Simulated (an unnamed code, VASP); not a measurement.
# Si3C in two plane-wave programs, part 2 of 2

Aim: how closely do two programs agree when they are given the same cell, functional and k mesh? The cell is generated by rule, not measured, and may not be a known phase. The two relaxations start from unlike cells of this crystal (the structure described is the unnamed code's start), so only their ends are compared.

VASP 6.6.1 and the unnamed code.

So far: The structure; VASP: relaxation of cell and atoms, LDA, pair 1.

### 3. The unnamed code: relaxation of cell and atoms, LDA, pair 1

Level of this step: the unnamed code beside VASP: Kohn-Sham DFT, plane waves, LDA (unnamed code).

The unnamed code runs on its PAW soft_1 files.

Its own start cell and the same functional (in two slightly different forms), mesh and smearing now go to the unnamed code, which takes its cutoff from its data sets.

Input file input.yaml:

```yaml
crystal:
  lattice:
    - [4.965, 0.0, 0.0]
    - [0.0, 4.965, 0.0]
    - [0.0, 0.0, 4.965]
  atoms:
    - { symbol: C, position: [0.0, 0.0, 0.0] }
    - { symbol: C, position: [0.25, 0.25, 0.25] }
    - { symbol: Si, position: [0.5, 0.5, 0.0] }
    - { symbol: Si, position: [0.5, 0.0, 0.5] }
    - { symbol: Si, position: [0.0, 0.5, 0.5] }
    - { symbol: Si, position: [0.75, 0.75, 0.25] }
    - { symbol: Si, position: [0.75, 0.25, 0.75] }
    - { symbol: Si, position: [0.25, 0.75, 0.75] }
kpoints:
  mp_grid: { grid: [6, 6, 6] }
hamiltonian:
  xc: lda
  pseudopotentials: { kind: paw, paw: { folder: soft_1 }, xc_functional: pbe }
scf:
  occupations: { method: gaussian, width: 0.02 }
output:
  forces: true
  stress: true
  eigenvalues: true
relax:
  adjacent_minimum: "off"
  f_tol: 0.004
  max_steps: 80
  cell: { stress_tol: 0.04 }
```

Command:

```sh
dft run input.yaml --threads 4 --pin off --max-ram 16384MiB --backend cpu --events-out ev --progress --plain --runs-dir out
```

Numbers of over 12 decimals in the logs are rounded to 6 here.

The program printed:

```text
Engine: dft, aarch64-unknown-linux-gnu
Pseudopotentials: kind: paw
Pseudopotential: C, paw, valence charge 4, recommended cutoff 420 eV (normal), soft_1/C.paw
Pseudopotential: Si, paw, valence charge 4, recommended cutoff 420 eV (normal), soft_1/Si.paw
Functional definition: SPW92
  exchange = slater_x
  correlation = pw_c
Crystal: 8 atoms, lattice volume = 122.393 Å³
Basis set: ecut = 420 eV, 2373 PW (Γ)
Bands: 24, of which v1, the nominal top of the filled ones, is band 16 counted from 1 (15 counted from 0)
Symmetry: 12 space group operations
Space group: R-3m (ITA 166), of the structure as read, at distance tolerance 5.0e-5 Å
k-points: 32 of 216
Non-local potential: C, projectors of the file, l = 0: 2, l = 1: 2, l = 2: 1
Non-local potential: Si, projectors of the file, l = 0: 2, l = 1: 2, l = 2: 1
PAW form: soft (Blöchl's): semilocal exchange-correlation on the pseudo side does not see the compensation charge
PAW frozen core: C, regenerated for the run's functional, and the local potential with it (the file was generated under x = pbe(κ = 0.804, μ = 0.219515), c = pbe(β = 0.066725))
PAW frozen core: Si, regenerated for the run's functional, and the local potential with it (the file was generated under x = pbe(κ = 0.804, μ = 0.219515), c = pbe(β = 0.066725))
PAW one-centre angular grid: C, 110 points (default); XC on 64 Gauss nodes
PAW one-centre angular grid: Si, 110 points (default); XC on 64 Gauss nodes
Initial density: superposition of atomic densities (chi_scale 0.1, normalization cell, long waves kept (reshape's long-wave potential 0.10 eV rms))
Initial wavefunctions: pseudopotential atomic-orbital guess
Functional: x = slater, c = lda
SCF iter   1: F=—  HF=-4133.264858 eV  |F-HF|=—  |Δ(HF+E_count)|=         —  Δρ=6.30e-2  dr2=5.13e0  ethr=3.10e-3  ⟨swp⟩=7.6  Hψ=4848  notcnv=0
preconditioner: auto → Resta (q_TF=auto, 2.182 Å⁻¹)  ε∞=5.6  [insulator: Δε(μ)=0.147 eV  Ē_g=8.818 eV  σ=0.020 eV  W_gap=0.59  n_scr=18 (ndim 8)  ℏωp=19.0 eV  f_vac=0.000  D(μ)=0.74/eV (n_scr^D=0)  ε∞_Penn≈5.6]
SCF iter   2: F=—  HF=-4132.050790 eV  |F-HF|=—  |Δ(HF+E_count)|=    1.21e0  Δρ=3.51e-2  dr2=1.64e0  ethr=3.10e-3  ⟨swp⟩=3.6  Hψ=1714  notcnv=0  defer=92
SCF iter   3: F=—  HF=-4131.488064 eV  |F-HF|=—  |Δ(HF+E_count)|=   5.63e-1  Δρ=3.39e-3  dr2=1.31e-2  ethr=3.10e-3  ⟨swp⟩=3.0  Hψ=1460  notcnv=0  defer=92
SCF iter   4: F=—  HF=-4131.488969 eV  |F-HF|=—  |Δ(HF+E_count)|=   9.05e-4  Δρ=6.39e-4  dr2=8.59e-4  ethr=4.08e-5  ⟨swp⟩=2.7  Hψ=1427  notcnv=0  defer=87
SCF iter   5: F=—  HF=-4131.488906 eV  |F-HF|=—  |Δ(HF+E_count)|=   6.33e-5  Δρ=9.75e-5  dr2=6.65e-6  ethr=2.68e-6  ⟨swp⟩=2.6  Hψ=1236  notcnv=0  defer=87
SCF iter   6: F=—  HF=-4131.488910 eV  |F-HF|=—  |Δ(HF+E_count)|=   3.94e-6  Δρ=8.16e-6  dr2=6.80e-8  ethr=3.13e-10  ⟨swp⟩=12.4  Hψ=5396  notcnv=0
SCF iter   7: F=-4131.488910 eV  HF=-4131.488910 eV  |F-HF|=4.32e-10  |Δ(HF+E_count)|=   1.51e-8  Δρ=1.35e-6  dr2=1.81e-9  ethr=2.12e-10  ⟨swp⟩=2.4  Hψ=2664  notcnv=0
SCF 1 converged in 7 iterations: F = -4131.488910 eV  dr2 = 1.81e-9
  greatest PAW one-centre occupation: 0.644 electrons in one spin orbital (limit 2), on the Si atom at site 7 (counted from 0), in its partial waves of l = 0
relax step   1: F+E_penalty+E_count = -4131.48891005 eV  Δ(F+E_penalty+E_count) = +0.000e0 eV  max|allowed force component| = 2.607e0 eV/Å  Δτ_max = 0.0000 Å  P = +5.484 GPa  Ω = 122.393 Å³  (7 SCF iters, dr2 threshold 1.00e-7 eV, accepted)
[...]
relax step   6: F+E_penalty+E_count = -4134.71128838 eV  Δ(F+E_penalty+E_count) = -1.868e-3 eV  max|allowed force component| = 1.061e-2 eV/Å  Δτ_max = 0.0038 Å  P = -0.027 GPa  Ω = 116.115 Å³  energy of the carried Pulay correction = +2.594e-3 eV  (8 SCF iters, accepted)
[...]
relax step   7: F+E_penalty+E_count = -4134.71132660 eV  Δ(F+E_penalty+E_count) = -3.822e-5 eV  max|allowed force component| = 5.346e-3 eV/Å  Δτ_max = 0.0008 Å  P = +0.001 GPa  Ω = 116.095 Å³  energy of the carried Pulay correction = +2.603e-3 eV  (5 SCF iters, dr2 threshold 7.03e-9 eV, accepted)
[...]
relax step   8: F+E_penalty+E_count = -4134.71133608 eV  Δ(F+E_penalty+E_count) = -9.480e-6 eV  max|allowed force component| = 7.699e-4 eV/Å  Δτ_max = 0.0008 Å  P = +0.007 GPa  Ω = 116.094 Å³  energy of the carried Pulay correction = +2.603e-3 eV  (5 SCF iters, dr2 threshold 1.79e-9 eV, accepted)
[...]
relax step   9: F+E_penalty+E_count = -4134.70917483 eV  Δ(F+E_penalty+E_count) = +2.161e-3 eV  max|allowed force component| = 8.041e-4 eV/Å  Δτ_max = 0.0000 Å  P = -0.016 GPa  Ω = 116.094 Å³  stress off target by 2.30e-2 GPa  SCF on the basis re-selected at this cell (its energy is not comparable with the rows above)  (4 SCF iters)
basis re-selected at this cell: Δ(F+E_penalty+E_count) = +2.161e-3 eV, ΔP = -0.023 GPa vs the last step (what re-selecting the basis moved, of the pressure what is left beyond the Pulay correction that the steps carried, after the strain that the cell walked since its last selection, with what the two solves' SCF thresholds leave and, on support functions, any second-order correction that the steps lacked; it is no m [...]
SCF converged after 4 iterations
Free energy (F): -4134.709175 eV
Harris-Foulkes:  -4134.709175 eV  (|F-HF|=6.37e-12)
Internal energy: -4134.708308 eV  (E = F + TS)
E sigma→0 (E₀):  -4134.708741 eV
Entropy (-TS):   -0.000867 eV (-0.108 meV/atom)
Fermi energy:    8.466632 eV
--- Per-component energies (eV) ---
  E_band       = 67.996077
  E_kinetic    = 423.655259
  E_local      = -348.667509  (includes V_loc(G=0)·N_el)
  E_nonlocal   = 192.116894
  E_hartree    = 118.735531
  E_xc         = -432.525810
  E_vxc        = -407.839464  (∫ρ·V_xc dr)
  E_paw        = -3094.474259  (= ΣΔE_a)
  E_vpaw       = -28.740360  (= ΣTr[D̂ρ^β])
  E_aug_tail   = 0.000238  (compensation charges beyond the density's cutoff)
  E_ewald      = -994.180301
  E_core_change = 0.631650  (= ΣΔE_core)
  E_smearing   = -0.000867  (= −TS)
  E_closure    = -0.000000  (closes the sum)
  Σ components = -4134.709175   (vs F -4134.709175, Δ=0.00e0)
--- Forces (eV/Å), atoms counted from 1 ---
  atom   1  C     -0.00048013    -0.00048013    -0.00048013
  atom   2  C      0.00048013     0.00048013     0.00048013
  atom   3  Si    -0.00080410    -0.00080410     0.00057255
  atom   4  Si    -0.00080410     0.00057255    -0.00080410
  atom   5  Si     0.00057255    -0.00080410    -0.00080410
  atom   6  Si     0.00080410     0.00080410    -0.00057255
  atom   7  Si     0.00080410    -0.00057255     0.00080410
  atom   8  Si    -0.00057255     0.00080410     0.00080410
  max |Σ_I F_I| component: 4.55e-18 eV/Å
--- Stress (GPa, compression-positive) ---
       -0.015704      -0.003652      -0.003652
       -0.003652      -0.015704      -0.003652
       -0.003652      -0.003652      -0.015704
  P = ⅓ Tr σ = -0.0157 GPa (-0.157 kbar)
--- Band table (eV; the first three rows and the last of 32) ---
  k-point 0: bands = [... 12 lower, 5.2045, 8.1056, 8.3157, 8.3157, 8.5389, 8.6774, 8.6774, 8.9147, ... 4 higher]
  k-point 1: bands = [... 12 lower, 5.0810, 7.6966, 7.7689, 8.2294, 8.6004, 8.9460, 9.3953, 9.4488, ... 4 higher]
  k-point 2: bands = [... 12 lower, 5.1890, 6.4935, 6.9617, 7.8437, 8.5905, 9.3511, 10.5866, 10.7164, ... 4 higher]
  k-point 31: bands = [... 12 lower, 6.0250, 7.5006, 7.5660, 8.6739, 8.6739, 9.9367, 11.7773, 11.7773, ... 4 higher]
--- Relaxed structure (8 steps of the walk, 7 accepted, 1 SCFs on fresh bases) ---
  F+E_penalty+E_count = -4134.70917483 eV   max|allowed force component| = 8.041e-4 eV/Å   (the final SCF, on the basis selected at the relaxed cell)
  cell:  # Å, volume = 116.0944 Å³
    - [4.878566, -0.034514, -0.034514]
    - [-0.034514, 4.878566, -0.034514]
    - [-0.034514, -0.034514, 4.878566]
  atoms:
    - { symbol: C, position: [0.022711, 0.022711, 0.022711] }
    - { symbol: C, position: [0.227289, 0.227289, 0.227289] }
    - { symbol: Si, position: [0.469966, 0.469966, 0.023084] }
    - { symbol: Si, position: [0.469966, 0.023084, 0.469966] }
    - { symbol: Si, position: [0.023084, 0.469966, 0.469966] }
    - { symbol: Si, position: [0.780034, 0.780034, 0.226916] }
    - { symbol: Si, position: [0.780034, 0.226916, 0.780034] }
    - { symbol: Si, position: [0.226916, 0.780034, 0.780034] }
```

Run time: 15 s. Hardware: 4 threads of Arm Neoverse V1, shared host; peak memory 0.43 GiB.

### 4. Differences

Known differences besides the potentials themselves: the two LDA forms differ slightly; the cutoff is 420 eV in the unnamed code and 600 eV in VASP; VASP's log shows a relativistic correction to its local exchange, the unnamed code's none; the unnamed code adds a Pulay correction to the stress that steers its cell, VASP none. Total energies have different zeros and are not compared.

The two programs side by side:

| quantity | unnamed code | VASP | difference |
| --- | --- | --- | --- |
| volume (Å³) | 116.09 | 130.21 | -10.84 % |
| edge a after relaxation, in the typed setting (Å) | 4.879 | 5.077 | -3.91 % |

### 5. The unnamed code: relaxation of cell and atoms, LDA, pair 2

The relaxed volume is the usual yardstick between codes: in a stiff, nearly cubic crystal its relative difference is about their pressure difference at one cell divided by the bulk modulus. Its start cell is another than that of the pair before, and may be another structure of the material.

The two relaxations start from unlike cells of this crystal, so only their ends are compared.

input.yaml, the sections that differ from step 3:

```yaml
crystal:
  lattice:
    - [4.7325, 0.0, 0.0]
    - [0.0, 4.7325, 0.0]
    - [0.0, 0.0, 4.7325]
  atoms:
    - { symbol: C, position: [0.0, 0.0, 0.0] }
    - { symbol: C, position: [0.5, 0.5, 0.0] }
    - { symbol: C, position: [0.25, 0.25, 0.25] }
    - { symbol: Si, position: [0.5, 0.0, 0.5] }
    - { symbol: Si, position: [0.0, 0.5, 0.5] }
    - { symbol: Si, position: [0.75, 0.75, 0.25] }
    - { symbol: Si, position: [0.75, 0.25, 0.75] }
    - { symbol: Si, position: [0.25, 0.75, 0.75] }
# kpoints, hamiltonian, scf, output, relax: as in step 3
```

The program printed:

```text
[...]
Crystal: 8 atoms, lattice volume = 105.992 Å³
Basis set: ecut = 420 eV, 2103 PW (Γ)
Bands: 24, of which v1, the nominal top of the filled ones, is band 16 counted from 1 (15 counted from 0)
Symmetry: 4 space group operations
[...]
k-points: 52 of 216 (time reversal used)
[...]
atoms:
    - { symbol: C, position: [0.024473, 0.024473, 0.017845] }
    - { symbol: C, position: [0.475527, 0.475527, 0.017845] }
    - { symbol: C, position: [0.250000, 0.250000, 0.186072] }
    - { symbol: Si, position: [0.461494, 0.038506, 0.457645] }
    - { symbol: Si, position: [0.038506, 0.461494, 0.457645] }
    - { symbol: Si, position: [0.75, 0.75, 0.223330] }
    - { symbol: Si, position: [0.750000, 0.250000, 0.819809] }
    - { symbol: Si, position: [0.250000, 0.750000, 0.819809] }
[key lines of the parts left out:]
SCF converged after 5 iterations
Free energy (F): -3768.651206 eV
Fermi energy:    10.202807 eV
P = ⅓ Tr σ = 0.0097 GPa (0.097 kbar)
```

Wall time 50 s (4 threads of Arm Neoverse V1, shared host); peak memory 0.43 GiB.

### 6. VASP: relaxation of cell and atoms, LDA, pair 2

Its own start cell and the same functional (in two slightly different forms), mesh and smearing now go to VASP, with its own data sets.

Input file INCAR:

```
SYSTEM = Si5C3
PREC = Accurate
ENCUT = 600
EDIFF = 1E-07
NELM = 120
ISMEAR = 0
SIGMA = 0.02
LREAL = .FALSE.
ALGO = Normal
GGA = CA
NBANDS = 24
LORBIT = 11
LWAVE = .FALSE.
LCHARG = .FALSE.
ISIF = 3
IBRION = 2
NSW = 80
EDIFFG = -0.005
LASPH = .TRUE.
GGA_COMPAT = .FALSE.
NELMIN = 4
KPAR = 2
```

Input file POSCAR:

```
Si5C3
1.0
    4.3882846688     -0.2965825798      0.0000000000
   -0.2965825798      4.3882846688      0.0000000000
    0.0000000000      0.0000000000      5.0428761220
C Si
3 5
Direct
    0.0243987088      0.0243987088      0.0178016462
    0.4756012912      0.4756012912      0.0178016462
    0.2500000000      0.2500000000      0.1862836611
    0.4616408060      0.0383591940      0.4577382836
    0.0383591940      0.4616408060      0.4577382836
    0.7500000000      0.7500000000      0.2233132924
    0.7500000000      0.2500000000      0.8196615933
    0.2500000000      0.7500000000      0.8196615933
```

Input file KPOINTS:

```
Automatic mesh
0
Gamma
6 6 6
0 0 0
```

Potentials, in the order of the species: C and Si (LDA family, release 64).

Command:

```sh
mpirun -np 2 vasp_std
```

The program printed:

```text
[... set-up lines as in an earlier step ...]
 entering main loop
       N       E                     dE             d eps       ncg     rms          rms(c)
DAV:   1     0.816784221015E+02    0.81678E+02   -0.14980E+04  2496   0.131E+03
DAV:   2    -0.522086617623E+02   -0.13389E+03   -0.12341E+03  3208   0.198E+02
DAV:   3    -0.603844895783E+02   -0.81758E+01   -0.80373E+01  3296   0.475E+01
DAV:   4    -0.605439168653E+02   -0.15943E+00   -0.15912E+00  3104   0.752E+00
[...]
DAV:  13    -0.566052219831E+02    0.10695E-05   -0.65417E-06  3096   0.166E-02    0.425E-03
DAV:  14    -0.566052219591E+02    0.24023E-07   -0.10656E-06  3304   0.540E-03    0.230E-03
DAV:  15    -0.566052219535E+02    0.55979E-08   -0.46061E-08  2112   0.137E-03
   1 F= -.56605222E+02 E0= -.56604457E+02  d E =-.566052E+02
[...]
N       E                     dE             d eps       ncg     rms          rms(c)
DAV:   1    -0.566052280718E+02   -0.61127E-05   -0.52578E-04  2800   0.148E-01    0.901E-03
DAV:   2    -0.566052279191E+02    0.15269E-06   -0.14206E-05  3264   0.222E-02    0.394E-03
DAV:   3    -0.566052275444E+02    0.37469E-06   -0.15731E-06  3104   0.705E-03    0.141E-03
DAV:   4    -0.566052275060E+02    0.38407E-07   -0.23218E-07  2704   0.291E-03
   2 F= -.56605228E+02 E0= -.56604461E+02  d E =-.555252E-05
 trial-energy change:   -0.000006  1 .order   -0.000006   -0.000011   -0.000001
 step:   1.0496(harm=  1.0496)  dis= 0.00026  next Energy=   -56.605228 (dE=-0.560E-05)
 reached required accuracy - stopping structural energy minimisation
```

Hardware: 2 MPI ranks of AMD EPYC 7R43 (Zen 3), shared host.

OUTCAR, selected parts (step 6):

```text
  Total       -0.0021153     -0.0021153      0.0061655     -0.0000927      0.0000000      0.0000000
  in kB       -0.0350632     -0.0350632      0.1021995     -0.0015367      0.0000000      0.0000000
  external PRESSURE =       0.0106910 kB  Pullay stress =       0.0000000 kB

 POSITION                                       TOTAL-FORCE (eV/Angst)
 -----------------------------------------------------------------------------------
      0.09964      0.09964      0.08971         0.000110      0.000110      0.000933
      1.94593      1.94593      0.08971        -0.000110     -0.000110      0.000933
      1.02278      1.02278      0.93971        -0.000000     -0.000000     -0.003039
      2.01424      0.03133      2.30847        -0.000950      0.000950     -0.000294
      0.03133      2.01424      2.30847         0.000950     -0.000950     -0.000294
      3.06835      3.06835      1.12644        -0.000000      0.000000      0.002429
      3.21674      0.87440      4.13350        -0.000000      0.000000     -0.000333
      0.87440      3.21674      4.13350        -0.000000      0.000000     -0.000333
 -----------------------------------------------------------------------------------
    total drift:                               -0.000000     -0.000000     -0.000162

  FREE ENERGIE OF THE ION-ELECTRON SYSTEM (eV)
  ---------------------------------------------------
  free  energy   TOTEN  =       -56.6052275060 eV

  energy  without entropy=      -56.6036935712  energy(sigma->0) =      -56.60446054

[... 1 part as in an earlier step ...]

[... 3 further parts left out ...]
[key lines of the parts left out:]
E-fermi :   9.3184
```

The run keeps the 4 symmetry operations of its start, so it cannot find a distortion of lower symmetry.

### 7. Differences

Compared:

| quantity | unnamed code | VASP | difference |
| --- | --- | --- | --- |
| volume (Å³) | 96.56 | 96.66 | -0.10 % |
| edge a after relaxation, in the typed setting (Å) | 4.396 | 4.398 | -0.04 % |
| edge c after relaxation, in the typed setting (Å) | 5.042 | 5.043 | -0.02 % |

### 8. Summary of results

```
difference in volume (relaxation of cell and atoms, LDA, pair 1) : -11 %
difference in volume (relaxation of cell and atoms, LDA, pair 2) : -0.100 %
```

The difference in volume is -11 % (relaxation of cell and atoms, LDA, pair 1), beyond the 1.2 % picked in this series as the mark of a large difference, as far as the stopping tolerances let one tell. The two walks of the relaxation of cell and atoms, LDA, pair 1 pair probably ended in different structures or states, so their differences don't measure the programs' agreement. What causes the difference of the relaxation of cell and atoms, LDA, pair 1 pair stays open here. Such differences can come from data sets, numerical settings and the points named under the comparisons, not from the functional's error against experiment.

[Lines on the potential files, build, host, timing and source positions are cut from VASP's logs without a mark.]

[Logs are printed without paths, hosts, clocks, repeated set-up lines and the standing remarks that a program may print on its own settings, such as how far it seeks lower states.]

[Hosts, paths, dates, database ids (printed as entryN), source tags and the programs' standing remarks are cut or masked in the printed files.]

[VASP runs that did not converge can be left out without a line of their own.]
